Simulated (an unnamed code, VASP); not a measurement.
# ZnInGaO4: VASP beside the unnamed code, part 2 of 3

Aim: how closely do two programs agree when they are given the same cell, functional and k mesh? Of the first pair: The structure shown is frame 165 of the unnamed code's trajectory.

VASP 6.6.1 and the unnamed code.

So far: Starting point; the unnamed code: dynamics, PBE.

## Step 3: VASP: single point, PBE, pair 1

Level of this step: PBE; plane waves and PAW (In_d, Ga_d, Zn, O) (VASP).

The same cell, functional, mesh and smearing now go to VASP, with its own data sets.

Lines of VASP's logs that name or quote its potential files are left out.

Contents of INCAR:

```
SYSTEM = ZnInGaO4
PREC = Accurate
ENCUT = 520
EDIFF = 1E-06
NELM = 120
ISMEAR = -1
SIGMA = 0.1
LREAL = .FALSE.
ALGO = Normal
GGA = PE
NBANDS = 144
LORBIT = 11
LWAVE = .FALSE.
LCHARG = .FALSE.
ISIF = 2
LASPH = .TRUE.
GGA_COMPAT = .FALSE.
EFERMI = MIDGAP
```

Contents of POSCAR:

```
ZnInGaO4
1.0
    7.1105308875      0.0000000000      0.0000000000
    0.0000000000      7.1105308875      0.0000000000
    0.0000000000      0.0000000000      7.1105308875
In Ga Zn O
4 4 4 16
Direct
    0.1134480692      0.1040096899      0.1081403080
    0.7670926526      0.8609471074      0.3989763978
    0.4896181530      0.3336943524      0.0406120168
    0.1683974121      0.2504177294      0.6604367626
    0.5112794048      0.1734319166      0.4589136946
    0.7029764836      0.5227777024      0.7639284726
    0.9815525729      0.5731607196      0.1417667704
    0.4581318964      0.6325721766      0.3217526281
    0.8308532926      0.3684578608      0.3887675961
    0.4475956930      0.8160351304      0.9583318033
    0.0611929150      0.7448494471      0.7191900409
    0.7555930893      0.9120978592      0.9261436458
    0.0512658082      0.6911361582      0.4028319468
    0.1250580321      0.3021114944      0.4067326400
    0.2330227009      0.5525808216      0.1272644778
    0.7376093407      0.0989204619      0.5375061385
    0.2193404437      0.9724798326      0.8141937612
    0.8001181754      0.7735129890      0.7089483303
    0.8895252830      0.4014742422      0.6712005159
    0.4230197502      0.3206186762      0.7681817415
    0.4522828254      0.6780714515      0.7329324747
    0.4129863222      0.0795084093      0.1779618175
    0.5757336639      0.4334417568      0.4419911888
    0.8720052128      0.2817355035      0.1123844355
    0.0734564157      0.5386230734      0.8620630421
    0.6188155385      0.6276562286      0.0797639616
    0.8977103259      0.8872887411      0.1314832907
    0.3777376180      0.8910120918      0.5047417776
```

Contents of KPOINTS:

```
Automatic mesh
0
Gamma
1 1 1
0 0 0
```

The projector-augmented-wave data sets are In_d, Ga_d, Zn and O (PBE family, release 64).

Launch:

```bash
mpirun -np 4 vasp_gam
```

Numbers of over 12 decimals in the logs are rounded to 6 here.

Output:

```text
[banner, memory and clock lines left out]
running    4 mpi-ranks, on    1 nodes
 distrk:  each k-point on    4 cores,    1 groups
 distr:  one band on    1 cores,    4 groups

 POSCAR found type information on POSCAR InGaZnO
 POSCAR found :  4 types and      28 ions
|                                                                             |
|               ----> ADVICE to this user running VASP <----                  |
|                                                                             |
|     You have a (more or less) 'large supercell' and for larger cells it     |
|     might be more efficient to use real-space projection operators.         |
|     Therefore, try LREAL= Auto in the INCAR file.                           |
|     Mind: For very accurate calculation, you might also keep the            |
|     reciprocal projection scheme (i.e. LREAL=.FALSE.).                      |
|                                                                             |

 LDA part: xc-table for (Slater+PW92), standard interpolation
 POSCAR, INCAR and KPOINTS ok, starting setup
 FFT: planning ... GRIDC
 FFT: planning ... GRID_SOFT
 FFT: planning ... GRID
 WAVECAR not read
 entering main loop
       N       E                     dE             d eps       ncg     rms          rms(c)
DAV:   1     0.541657243792E+04    0.54166E+04   -0.11317E+05   296   0.311E+03
DAV:   2     0.141629034212E+04   -0.40003E+04   -0.38037E+04   288   0.950E+02
DAV:   3     0.794731348915E+02   -0.13368E+04   -0.12698E+04   328   0.376E+02
DAV:   4    -0.138008142496E+03   -0.21748E+03   -0.20733E+03   336   0.156E+02
DAV:   5    -0.156440642465E+03   -0.18432E+02   -0.18116E+02   400   0.487E+01    0.372E+01
DAV:   6    -0.127775386937E+03    0.28665E+02   -0.15307E+02   520   0.117E+02    0.261E+01
DAV:   7    -0.128812576815E+03   -0.10372E+01   -0.56644E+01   392   0.343E+01    0.127E+01
DAV:   8    -0.128183557212E+03    0.62902E+00   -0.10125E+01   376   0.180E+01    0.102E+01
DAV:   9    -0.128802395333E+03   -0.61884E+00   -0.15847E+01   416   0.104E+01    0.103E+01
DAV:  10    -0.127786755482E+03    0.10156E+01   -0.15985E+00   384   0.678E+00    0.476E+00
DAV:  11    -0.127751062692E+03    0.35693E-01   -0.75605E-01   352   0.437E+00    0.285E+00
DAV:  12    -0.127769511415E+03   -0.18449E-01   -0.60160E-01   392   0.320E+00    0.309E+00
DAV:  13    -0.127731382307E+03    0.38129E-01   -0.47135E-01   376   0.197E+00    0.119E+00
DAV:  14    -0.127726475642E+03    0.49067E-02   -0.57535E-02   352   0.113E+00    0.837E-01
DAV:  15    -0.127724439056E+03    0.20366E-02   -0.18756E-02   368   0.727E-01    0.418E-01
DAV:  16    -0.127724469963E+03   -0.30907E-04   -0.47786E-03   416   0.457E-01    0.221E-01
DAV:  17    -0.127724548056E+03   -0.78094E-04   -0.12161E-03   432   0.275E-01    0.160E-01
DAV:  18    -0.127724535500E+03    0.12556E-04   -0.45076E-04   400   0.181E-01    0.678E-02
DAV:  19    -0.127724518195E+03    0.17305E-04   -0.34815E-04   480   0.955E-02    0.622E-02
DAV:  20    -0.127724521045E+03   -0.28499E-05   -0.60625E-05   336   0.384E-02    0.306E-02
DAV:  21    -0.127724520544E+03    0.50074E-06   -0.79404E-06   336   0.347E-02
   1 F= -.12772452E+03 E0= -.12758752E+03  d E =-.274006E+00
```

From OUTCAR (step 3):

```text
ion  position               nearest neighbor table
   1  0.113  0.104  0.108-  24 2.13  27 2.18  22 2.19  17 2.41  14 2.55  12 3.16   3 3.17  10 3.31
                             4 3.37   9 3.40   2 3.65
   2  0.767  0.861  0.399-  16 1.97  27 2.12  18 2.30  13 2.35   8 2.79  28 2.88   5 2.90   7 3.14
                            11 3.20  12 3.38   9 3.53   1 3.65
   3  0.490  0.334  0.041-  20 2.00  22 2.13  26 2.30  15 2.48  24 2.79   6 2.82   8 2.93   1 3.17
                             5 3.19   9 3.48  10 3.49   4 3.59
   4  0.168  0.250  0.660-  14 1.87  20 2.03  19 2.26  17 2.29  25 2.59   5 2.88   9 3.19   1 3.37
                             3 3.59
   5  0.511  0.173  0.459-  16 1.78  23 1.91  22 2.22  28 2.25   9 2.71   4 2.88   2 2.90   3 3.19

  LATTYP: Found a simple cubic cell.
 ALAT       =     7.1105308875

 Subroutine GETGRP returns: Found  1 space group operations
 (whereof  1 operations were pure point group operations)

The static configuration has the point symmetry C_1 .

 Found      1 irreducible k-points:

   k-points           NKPTS =      1   k-points in BZ     NKDIM =      1   number of bands    NBANDS=    144

   dimension x,y,z NGX =    54 NGY =   54 NGZ =   54
   dimension x,y,z NGXF=   108 NGYF=  108 NGZF=  108

   ENCUT  =  520.0 eV  38.22 Ry    6.18 a.u.  13.22 13.22 13.22*2*pi/ulx,y,z

   NELECT =     248.0000    total number of electrons

 k-points in reciprocal lattice and weights: Automatic mesh
   0.00000000  0.00000000  0.00000000       1.000

 average (electrostatic) potential at core
       1 -96.6989       2 -96.7393       3 -97.0313       4 -96.0425       5 -66.1663
       6 -65.8871       7 -65.8044       8 -66.4935       9 -34.3196      10 -34.7186
      11 -33.4666      12 -35.2328      13 -69.8010      14 -69.9598      15 -70.7869
      16 -70.8905      17 -70.5281      18 -71.1338      19 -70.9945      20 -70.6064
      21 -69.9973      22 -71.5656      23 -72.0224      24 -70.8351      25 -70.9893
      26 -71.9657      27 -71.5521      28 -70.6155

 E-fermi :   4.2863

 k-point     1 :       0.0000    0.0000    0.0000
  band No.  band energies     occupation
    ...
    121       3.2172      1.99995
    122       3.3789      1.99977
    123       3.6931      1.99471
    124       4.2428      1.21434
    125       4.3292      0.78881
    126       4.9571      0.00244
    127       5.7725      0.00000
    128       6.0112      0.00000
    129       6.3511      0.00000
    130       6.4253      0.00000
    ...

  Total       14.2596081      7.1424470     14.5817926      3.8220522    -13.5756214     -3.7333472
  in kB       63.5494929     31.8310913     64.9853433     17.0333912    -60.5012318    -16.6380676
  external PRESSURE =      53.4553092 kB  Pullay stress =       0.0000000 kB

  energy-cutoff  :      520.00
  volume of cell :      359.51
      direct lattice vectors                 reciprocal lattice vectors
     7.110530888  0.000000000  0.000000000     0.140636475  0.000000000  0.000000000
     0.000000000  7.110530888  0.000000000     0.000000000  0.140636475  0.000000000
     0.000000000  0.000000000  7.110530888     0.000000000  0.000000000  0.140636475

 POSITION                                       TOTAL-FORCE (eV/Angst)
 -----------------------------------------------------------------------------------
      0.80668      0.73956      0.76894         0.125409     -0.087523      0.686657
      5.45444      6.12179      2.83693         1.740238     -1.833277      0.780940
      3.48144      2.37274      0.28877        -0.177936      0.121786      0.528250
      1.19740      1.78060      4.69606        -0.878438     -0.833292      3.778230
      3.63547      1.23319      3.26312        -2.859130     -1.693504      0.427012
      4.99854      3.71723      5.43194        -3.735731      2.464553     -0.292260
      6.97936      4.07548      1.00804         0.311802      0.304590     -0.038343
      3.25756      4.49792      2.28783        -3.093973      1.362985      0.543131
      5.90781      2.61993      2.76434         2.671222     -1.034668      0.595425
      3.18264      5.80244      6.81425        -2.949995      0.383522     -0.595120
      0.43511      5.29628      5.11382         2.958803      1.896587     -2.249586
      5.37267      6.48550      6.58537         0.095100      0.975134     -1.499490
      0.36453      4.91435      2.86435        -2.635496      0.224997     -0.211994
      0.88923      2.14817      2.89208        -0.350966     -0.786502     -4.145903
      1.65692      3.92914      0.90492         4.505136     -0.167685      0.673249
      5.24479      0.70338      3.82195         0.746620      1.328832     -0.159024
      1.55963      6.91485      5.78935        -1.425737      1.055313      1.402469
      5.68926      5.50009      5.04100        -0.945908      0.158011     -0.367911
      6.32500      2.85469      4.77259         1.049193     -1.676545     -0.782420
      3.00789      2.27977      5.46218         1.537497     -0.690011     -0.581494
      3.21597      4.82145      5.21154         1.019362     -1.198094     -0.087210
      2.93655      0.56535      1.26540         0.777995      0.561603      0.045164
      4.09377      3.08200      3.14279        -0.817481      0.338196     -0.745481
      6.20042      2.00329      0.79911        -0.835115      1.702170      0.127279
      0.52231      3.82990      6.12973        -0.344948     -1.781973      2.128089
      4.40011      4.46297      0.56716         0.570788     -0.674400      1.047006
      6.38320      6.30909      0.93492         1.170207     -0.249737      0.675242
      2.68592      6.33557      3.58898         1.771484     -0.171068     -1.681906
 -----------------------------------------------------------------------------------
    total drift:                                0.002260     -0.001793     -0.001091

  FREE ENERGIE OF THE ION-ELECTRON SYSTEM (eV)
  ---------------------------------------------------
  free  energy   TOTEN  =      -127.7245205443 eV

  energy  without entropy=     -127.4505149570  energy(sigma->0) =     -127.58751775

 total charge
# of ion       s       p       d       tot
------------------------------------------
    1        0.726   0.519   9.973  11.218
    2        0.745   0.623  10.003  11.371
    3        0.752   0.597   9.992  11.341
    4        0.739   0.691  10.051  11.481
    5        0.762   0.682  10.164  11.608
    6        0.798   0.696  10.180  11.675
    7        0.723   0.658  10.137  11.518
    8        0.783   0.589  10.091  11.463
    9        0.458   0.465   9.869  10.793
   10        0.514   0.423   9.838  10.776
   11        0.484   0.520   9.901  10.905
   12        0.573   0.483   9.871  10.927
   13        1.590   3.267   0.000   4.856
   14        1.585   3.390   0.000   4.975
   15        1.589   3.353   0.000   4.942
   16        1.583   3.447   0.000   5.030
   17        1.584   3.300   0.000   4.884
   18        1.576   3.484   0.000   5.060
   19        1.592   3.415   0.000   5.007
   20        1.584   3.400   0.000   4.984
   21        1.598   3.274   0.000   4.872
   22        1.599   3.312   0.000   4.910
   23        1.582   3.463   0.000   5.046
   24        1.588   3.318   0.000   4.906
   25        1.604   3.296   0.000   4.900
   26        1.603   3.333   0.000   4.936
   27        1.585   3.440   0.000   5.024
   28        1.612   3.140   0.000   4.752
--------------------------------------------------
tot         33.510  60.578 120.073 214.161
```

The run ends at a pressure of 5.35 GPa, with forces up to 4.6 eV/Å.

## Step 4: Side by side

Known differences besides the potentials themselves: the cutoff is 320 eV in the unnamed code and 520 eV in VASP; the unnamed code's log warns that its cutoff lies below the recommended one. Total energies have different zeros and are not compared.

Forces on 9 of the 28 atoms, those with the largest forces and the largest differences (eV/Å; atoms numbered as in POSCAR):

| atom | unnamed code x, y, z | VASP x, y, z |
| --- | --- | --- |
| In4 | -0.851, -0.812, 3.740 | -0.878, -0.833, 3.778 |
| Ga5 | -2.807, -1.670, 0.419 | -2.859, -1.694, 0.427 |
| Ga6 | -3.754, 2.545, -0.280 | -3.736, 2.465, -0.292 |
| Ga8 | -3.046, 1.298, 0.524 | -3.094, 1.363, 0.543 |
| Zn10 | -2.871, 0.269, -0.687 | -2.950, 0.384, -0.595 |
| Zn11 | 2.842, 1.813, -2.135 | 2.959, 1.897, -2.250 |
| O14 | -0.371, -0.794, -4.047 | -0.351, -0.787, -4.146 |
| O15 | 4.447, -0.143, 0.672 | 4.505, -0.168, 0.673 |
| O25 | -0.362, -1.613, 2.077 | -0.345, -1.782, 2.128 |

The forces differ by 57 meV/Å r.m.s., which is 3.8 % of the r.m.s. force of 1.516 eV/Å (both taken over all components). VASP's last cycles still show a density residual of 3e-03, so its state may not be settled.

## Step 5: unnamed code: dynamics, PBE

One frame of this run of dynamics is then solved in both programs, so the motion causes no difference.

The structure compared here is frame 330 of the unnamed code's trajectory.

This is the run of step 2 again, met here at its other cell.

## Step 6: VASP: single point, PBE, pair 2

The same cell, functional, mesh and smearing now go to VASP, with its own data sets.

INCAR is that of step 3.

Contents of POSCAR:

```
ZnInGaO4
1.0
    7.1105308875      0.0000000000      0.0000000000
    0.0000000000      7.1105308875      0.0000000000
    0.0000000000      0.0000000000      7.1105308875
In Ga Zn O
4 4 4 16
Direct
    0.1978001393      0.1039736869      0.2348811961
    0.7267377193      0.8716107275      0.3792164105
    0.4182431730      0.5426119457      0.0701206433
    0.1144720434      0.3218447450      0.7115993278
    0.5774978078      0.1982882885      0.4464105494
    0.6359643283      0.5917085611      0.7085455474
    0.9124945788      0.7234455600      0.0097063076
    0.2747659817      0.7086238819      0.4335544067
    0.9504284711      0.4686970710      0.3136165267
    0.4385147958      0.0270617083      0.9375820164
    0.0945293851      0.8270321996      0.7322704988
    0.8109170878      0.1606461079      0.9406438290
    0.0386764528      0.6133454828      0.5063547374
    0.2774456691      0.1697506321      0.5260740807
    0.2049405502      0.8110148301      0.1714262998
    0.8462341413      0.2511934802      0.4413591685
    0.1423813518      0.0745325502      0.8897163922
    0.8002935491      0.8076208501      0.7100223710
    0.7401339061      0.3736164067      0.7996961254
    0.5600247103      0.1223715942      0.7103819785
    0.3767248947      0.5404856629      0.7103330370
    0.5333421737      0.1372590901      0.1828954857
    0.5422073346      0.5138356134      0.3784976175
    0.1661406344      0.3775981066      0.2167185579
    0.0743570517      0.5902425665      0.8659830025
    0.6899207777      0.7165524038      0.1258526440
    0.9169763978      0.0117566626      0.1094500555
    0.4848446698      0.8742115179      0.5786303534
```

KPOINTS is that of step 3.

Launch:

```bash
mpirun -np 4 vasp_gam
```

Output:

```text
[banner, memory and clock lines left out]
running    4 mpi-ranks, on    1 nodes
[...]
[... a notice as in an earlier step ...]

 LDA part: xc-table for (Slater+PW92), standard interpolation
 POSCAR, INCAR and KPOINTS ok, starting setup
[...]
entering main loop
       N       E                     dE             d eps       ncg     rms          rms(c)
DAV:   1     0.533652464008E+04    0.53365E+04   -0.11404E+05   320   0.310E+03
DAV:   2     0.141934320191E+04   -0.39172E+04   -0.36820E+04   288   0.984E+02
DAV:   3     0.835894240318E+02   -0.13358E+04   -0.12748E+04   320   0.378E+02
DAV:   4    -0.141437939562E+03   -0.22503E+03   -0.21675E+03   360   0.158E+02
[...]
DAV:  20    -0.129720541665E+03    0.64690E-05   -0.24832E-05   368   0.294E-02    0.117E-02
DAV:  21    -0.129720541866E+03   -0.20130E-06   -0.10843E-05   352   0.169E-02    0.655E-03
DAV:  22    -0.129720541511E+03    0.35496E-06   -0.20118E-06   184   0.120E-02
   1 F= -.12972054E+03 E0= -.12960112E+03  d E =-.238847E+00
```

From OUTCAR (step 6):

```text
  Total       -1.4582162      0.4463130      3.0115294     -8.5528691     -1.2627728    -14.7119640
  in kB       -6.4986988      1.9890425     13.4212079    -38.1167903     -5.6276840    -65.5654661
  external PRESSURE =       2.9705172 kB  Pullay stress =       0.0000000 kB

 POSITION                                       TOTAL-FORCE (eV/Angst)
 -----------------------------------------------------------------------------------
      1.40646      0.73931      1.67013        -0.763620     -1.101896      0.440981
      5.16749      6.19761      2.69643         0.911355     -0.560182      0.086444
      2.97393      3.85826      0.49860        -0.883530     -0.313634      0.906099
      0.81396      2.28849      5.05985         0.101900      1.273867     -0.826731
      4.10632      1.40994      3.17422        -1.152504      3.436133      0.716453
      4.52204      4.20736      5.03813        -0.459682      0.337244     -1.678221
      6.48832      5.14408      0.06902         0.470781      1.532009      0.147138
      1.95373      5.03869      3.08280         1.738491     -0.994201     -0.118192
      6.75805      3.33269      2.22998        -2.396443     -1.070438     -0.220625
      3.11807      0.19242      6.66671        -0.414386      0.224111     -0.608632
      0.67215      5.88064      5.20683        -0.049377      0.924993     -0.726009
      5.76605      1.14228      6.68848        -1.136311      1.041865     -0.957113
      0.27501      4.36121      3.60045         1.335571      1.799770      0.692197
      1.97279      1.20702      3.74067         0.035652     -0.518919     -2.023327
[...]
-----------------------------------------------------------------------------------
    total drift:                               -0.001957      0.000930     -0.000477

  FREE ENERGIE OF THE ION-ELECTRON SYSTEM (eV)
  ---------------------------------------------------
  free  energy   TOTEN  =      -129.7205415112 eV

  energy  without entropy=     -129.4816941688  energy(sigma->0) =     -129.60111784

[... 2 parts as in an earlier step ...]

[... 1 further part left out ...]
[key lines of the parts left out:]
E-fermi :   3.8517
```

The run ends at a pressure of 0.30 GPa, with forces up to 3.7 eV/Å.

## Step 7: Differences

Forces on 8 of the 28 atoms, those with the largest forces and the largest differences (eV/Å; atoms numbered as in POSCAR):

| atom | unnamed code x, y, z | VASP x, y, z |
| --- | --- | --- |
| Ga5 | -1.122, 3.413, 0.701 | -1.153, 3.436, 0.716 |
| Zn9 | -2.247, -1.111, -0.130 | -2.396, -1.070, -0.221 |
| O13 | 1.339, 1.747, 0.606 | 1.336, 1.800, 0.692 |
| O14 | 0.007, -0.487, -2.015 | 0.036, -0.519, -2.023 |
| O15 | 1.761, -1.405, 1.476 | 1.757, -1.451, 1.449 |
| O24 | 1.863, 1.827, -2.383 | 1.984, 1.877, -2.454 |
| O25 | -0.108, -0.496, 1.731 | -0.065, -0.642, 1.782 |
| O27 | -0.626, -2.413, 2.317 | -0.555, -2.474, 2.457 |

The forces differ by 50 meV/Å r.m.s., which is 4.3 % of the r.m.s. force of 1.146 eV/Å (both taken over all components).

## Step 8: unnamed code: dynamics, PBE

One frame of this run of dynamics is then solved in both programs, so the motion causes no difference.

The structure compared here is frame 495 of the unnamed code's trajectory.

This is the run of step 2 again, met here at its other cell.

[end of part 2 of 3]

[Lines on the potential files, build, host, timing and source positions are cut from VASP's logs without a mark.]

[Logs are printed without paths, hosts, clocks, repeated set-up lines and the standing remarks that a program may print on its own settings, such as how far it seeks lower states.]

[Hosts, paths, dates, database ids (printed as entryN), source tags and the programs' standing remarks are cut or masked in the printed files.]

[VASP runs that did not converge can be left out without a line of their own.]
